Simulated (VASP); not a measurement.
SrTe (rock salt) relaxed at rising pressure, in one space group throughout; other phases were not tried. The pressures are those reached. All values below come from PBE GGA, VASP's PBE PAW potentials (set 64) (plane waves; VASP).

```tsv
P (GPa)	V (Å³/atom)	k-mesh
0.01	37.994	7×7×7
4.99	33.718	7×7×7
9.93	31.082	7×7×7
19.89	27.677	8×8×8
29.92	25.439	8×8×8
```

A change of mesh leaves a small step in the series.

Q: Fit an equation of state and predict the volume at 45.11 GPa.

A: Least squares on the third-order Birch-Murnaghan form, P = (3B0/2)(y⁷ − y⁵)[1 + (3/4)(B′ − 4)(y² − 1)] with y = (V0/V)^(1/3), gives V0 = 37.996 Å³/atom, B0 = 33 GPa and B′ = 4.1, and so 23.122 Å³/atom. The run gave 23.062 Å³/atom, -0.3 % from the fit.

Pressures at which the relaxation failed are left out.

The compound is SrTe in the rock salt structure.
